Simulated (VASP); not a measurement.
All values below come from LDA (Ceperley-Alder, Perdew-Zunger), VASP's LDA PAW potentials (set 64) (plane waves; VASP).

Input for VASP

### INCAR
```
! general
SYSTEM   =  BaF2
PREC     =  Accurate
ENCUT    =  400
LREAL    =  .FALSE.
LASPH    =  .TRUE.

! electronic loop
EDIFF    =  1E-6
NELM     =  100
ALGO     =  Normal
LMAXMIX  =  4

! smearing
ISMEAR   =  1
SIGMA    =  0.272

! ions
IBRION   =  2
NSW      =  50
ISIF     =  3
EDIFFG   =  -0.01

! output
LWAVE    =  .FALSE.
LCHARG   =  .FALSE.
```

### KPOINTS
```
K-points
0
G
  4 4 4
```

### POSCAR
```
BaF2
1.0
  0.0000000000   3.0811140000   3.0811140000
  3.0811140000   0.0000000000   3.0811140000
  3.0811140000   3.0811140000   0.0000000000
Ba F
1 2
Cartesian
  0.0000000000   0.0000000000   0.0000000000
  1.5405570000   1.5405570000   1.5405570000
  4.6216710000   4.6216710000   4.6216710000
```

POTCAR, in this order: Ba_sv F (LDA.64 set). Program: vasp_std.

At this cut-off the stress carries a Pulay error, which pulls relaxed volumes low.  Energy and stress use the plane-wave basis of the starting cell.

Question: What does the run give for the energy per atom (σ→0), volume per atom?

Answer: 
```yaml
energy per atom (σ→0): -6.255 eV/atom
volume_per_atom: 17.94 Å³/atom
```

OSZICAR:
```
...
   3 F= -.18751387E+02 E0= -.18765989E+02  d E =-.129778E+00
       N       E                     dE             d eps       ncg     rms          rms(c)
DAV:   1    -0.187519908825E+02   -0.60360E-03   -0.13087E-02   256   0.103E+00    0.199E-01
DAV:   2    -0.187514423643E+02    0.54852E-03   -0.31724E-03   256   0.430E-01    0.322E-02
DAV:   3    -0.187513987845E+02    0.43580E-04   -0.10221E-04   296   0.944E-02    0.190E-02
DAV:   4    -0.187513872642E+02    0.11520E-04   -0.62902E-05   360   0.551E-02    0.584E-03
DAV:   5    -0.187513875554E+02   -0.29114E-06   -0.27605E-06   200   0.115E-02
   4 F= -.18751388E+02 E0= -.18765955E+02  d E =-.129778E+00
```

The structure comes from a computed database's BaF2 entry; how it stands against other phases isn't given here. This run relaxes it. Symmetry was kept, so distortions that lower it aren't found. The k-mesh is coarse (spacing up to 0.45 per Å, 2π included), so the numbers may not be converged in it. BaF2 is an insulator, and Methfessel-Paxton smearing this wide (ISMEAR = 1, SIGMA = 0.272) gives its top valence states false occupations here, so the σ→0 energy carries a smearing error. The run is one of a series of settings (EDIFFG = -0.01, IBRION = 2, ISIF = 3, ISMEAR = 1, NSW = 50, SIGMA = 0.272, KPOINTS 4×4×4 Γ-centred mesh against the base run), some of them coarse on purpose.
